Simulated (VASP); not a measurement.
## BiSe (space group Fm-3m): computed properties

All values below come from PBEsol GGA, VASP's PBE PAW potentials (set 64) (plane waves; VASP 6.6.1).

* **space group**: Fm-3m (225)
* **cell**: a = b = c = 6.0658 Å, α = β = γ = 90.00°
* **volume per atom**: 27.90 Å³/atom
* **band gap (over mesh and band path)**: none (metal, semimetal or under 0.01 eV)
* **band gap with spin-orbit coupling**: none (metallic)
* **density**: 8.57 g/cm³
* **optical Γ-point spectrum**: 109 (×3) cm⁻¹
* **C11**: 76.8 GPa
* **C12**: 54.9 GPa
* **C44**: -36.0 GPa (negative: as computed, this symmetry-held cubic structure is unstable against shear)

Space group Fm-3m (No. 225); a = 6.0658 Å, b = 6.0658 Å, c = 6.0658 Å, α = 90.00°, β = 90.00°, γ = 90.00°

| atom | site | symmetry | x | y | z |
|---|---|---|---|---|---|
| Bi | 4a | m-3m | 0.0000 | 0.0000 | 0.0000 |
| Se | 4b | m-3m | 0.5000 | 0.5000 | 0.5000 |
(The calculation used a cell of 2 atoms; values per cell refer to that cell.)

Finite-difference elastic constants of metals are sensitive to mesh and smearing; shear constants can be off by tens of GPa. Unless said otherwise, spin-orbit coupling is left out, though it shifts the bands of the heavy elements here.

The structure comes from a measured BiSe entry (Fm-3m) of the Crystallography Open Database, whose conditions weren't checked. It was relaxed first. Symmetry was kept, so distortions that lower it aren't found. The electron count is odd and the run is not spin-polarised, which forces a metal.
